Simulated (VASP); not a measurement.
Consider the following.

```yaml
crystal:
  lattice:
    - [0.00000, 2.18877, 2.18877]
    - [2.18877, 0.00000, 2.18877]
    - [2.18877, 2.18877, 0.00000]
  atoms:
    - { symbol: Al, position: [0.00000, 0.00000, 0.00000] }
    - { symbol: N, position: [0.25000, 0.25000, 0.25000] }
```

Method: PBEsol GGA, VASP's PBE PAW potentials (set 64) (plane waves; VASP). Numerical set-up: 600 eV cut-off, 10×10×10 Γ-centred mesh, Gaussian smearing of 0.050 eV, potentials Al N.

Stress in GPa, positive for a compressed cell; the cube axes lie along x, y and z, and the ions stay on their sites.

| strain | σxx | σyy | σzz |
|---|---|---|---|
| none | -0.13 | -0.13 | -0.13 |
| εyy = +2.0 %, εzz = +2.0 % | -5.91 | -8.38 | -8.38 |
| εxx = -1.5 %, εyy = -1.5 %, εzz = -1.5 % | 9.87 | 9.87 | 9.87 |

Task: Fit C11 and C12 to these rows, and predict the stress for εyy = -2.0 %.

Result: Least squares on Δσ_i = −C11 ε_i − C12 (ε_j + ε_k) over all components shown gives C11 = 288 GPa and C12 = 165 GPa, and so σxx, σyy, σzz = 3.17, 5.64, 3.17 GPa. The run gave 3.28, 5.66, 3.28 GPa; the difference holds the non-linear terms and numerical noise.

Left out are shears, moved atoms, failed runs and, from the fit, strains over 2.5 %.

The compound is AlN in the zinc blende structure, a metastable form; wurtzite is the usual one.
